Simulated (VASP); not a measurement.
Consider the following.

```xyz
2
Lattice="3.4052 0.0000 0.0000 0.0000 3.4052 0.0000 0.0000 0.0000 4.8671" Properties=species:S:1:pos:R:3 pbc="T T T"
Na     1.7026     1.7026     2.4336
Bi     0.0000     0.0000     0.0000
```

Computed with PBE GGA with D4 dispersion, VASP's PBE PAW potentials (set 64) (plane waves; VASP 6.6.1). Settings: 400 eV cut-off, 10×10×7 Γ-centred mesh, first-order Methfessel-Paxton smearing of 0.10 eV, potentials Na_pv Bi_d.

Q: Give the stress tensor in GPa (positive for a compressed cell).

A: 
```
 0.11   0.00   0.00
 0.00   0.11   0.00
 0.00   0.00  -1.01
```
The pressure is its mean diagonal, -0.26 GPa.

The structure comes from a computed database's NaBi entry (P4/mmm); how it stands against other phases isn't given here. The cell was not relaxed at this level. The run is one of a series of settings (IVDW = 13 against the base run), some of them coarse on purpose.
